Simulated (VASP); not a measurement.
A VASP 6.6.1 single-point calculation on LaN

INCAR

```
NBANDS = 15
NSW = 0
PREC = Accurate
SIGMA = 0.2
LCHARG = .FALSE.
LREAL = .FALSE.
NELM = 98
LWAVE = .FALSE.
LASPH = .TRUE.
IBRION = -1
EDIFF = 1E-7
ISIF = 2
GGA = CA
ENCUT = 520
ISMEAR = 2
```

KPOINTS

```
KPOINTS created by Atomic Simulation Environment
0
Gamma
6 6 6
0 0 0
```

POSCAR

```
La N
 1.0000000000000000
    -0.0000000000000000    2.8023844609347810    2.8023844609347810
     2.8023844609347810    0.0000000000000000    2.8023844609347810
     2.8023844609347810    2.8023844609347810    0.0000000000000000
 La  N
   1   1
Cartesian
  0.0000000000000000  0.0000000000000000 -0.0000000000000000
  1.4011922304673903  1.4011922304673903  1.4011922304673903
```

The recommended LDA PAW datasets give the neutral cell 16 valence electrons.

Command

```
mpirun -np 1 vasp_std
```

Task: Predict the outcome of this run.

Result: It converged. Results: gap between bands v and c on the k mesh 1.02 eV; least direct gap on the k mesh 2.13 eV; pressure -4.7 GPa. Band v is the last that the valence electrons fill when counted band by band, and c is the next.

OSZICAR

```
N       E                     dE             d eps       ncg     rms          rms(c)
DAV:   1     0.139373333720E+03    0.13937E+03   -0.60455E+03   488   0.157E+03
DAV:   2     0.403140068705E+01   -0.13534E+03   -0.11740E+03   574   0.219E+02
DAV:   3    -0.200475968866E+02   -0.24079E+02   -0.23133E+02   681   0.120E+02
DAV:   4    -0.208881648931E+02   -0.84057E+00   -0.83521E+00   840   0.213E+01
DAV:   5    -0.209544046179E+02   -0.66240E-01   -0.66234E-01   629   0.497E+00    0.104E+01
DAV:   6    -0.177781013302E+02    0.31763E+01   -0.33716E+01   825   0.314E+01    0.607E+00
DAV:   7    -0.173213461355E+02    0.45676E+00   -0.32345E+00   872   0.143E+01    0.246E+00
DAV:   8    -0.172553718287E+02    0.65974E-01   -0.25693E-01   818   0.401E+00    0.639E-01
DAV:   9    -0.172520610555E+02    0.33108E-02   -0.26745E-02   850   0.136E+00    0.316E-01
DAV:  10    -0.172523054173E+02   -0.24436E-03   -0.31142E-03   834   0.482E-01    0.680E-02
DAV:  11    -0.172522845910E+02    0.20826E-04   -0.93515E-04   860   0.183E-01    0.504E-02
DAV:  12    -0.172522527592E+02    0.31832E-04   -0.14998E-04   797   0.832E-02    0.108E-02
DAV:  13    -0.172522527608E+02   -0.15229E-08   -0.80630E-06   695   0.210E-02    0.564E-03
DAV:  14    -0.172522521648E+02    0.59594E-06   -0.37118E-06   758   0.104E-02    0.825E-04
DAV:  15    -0.172522521674E+02   -0.26016E-08   -0.31650E-07   549   0.484E-03
   1 F= -.17252252E+02 E0= -.17252157E+02  d E =-.379666E-03
```

Standard output (part)

```
POSCAR found type information on POSCAR LaN
 POSCAR found :  2 types and       2 ions
 LDA part: xc-table for (Slater(with rela. corr.)+CA(PZ))
 , standard interpolation
 POSCAR, INCAR and KPOINTS ok, starting setup
 WAVECAR not read
 entering main loop
```

On sound settings LDA gives a gap of 1.02 eV on its mesh and a pressure of -4.7 GPa for the intended cell.

The VASP run behind this (2 atoms in its input) took 18 s on one MPI rank of Intel Xeon Platinum 8488C. The host was shared with other jobs.
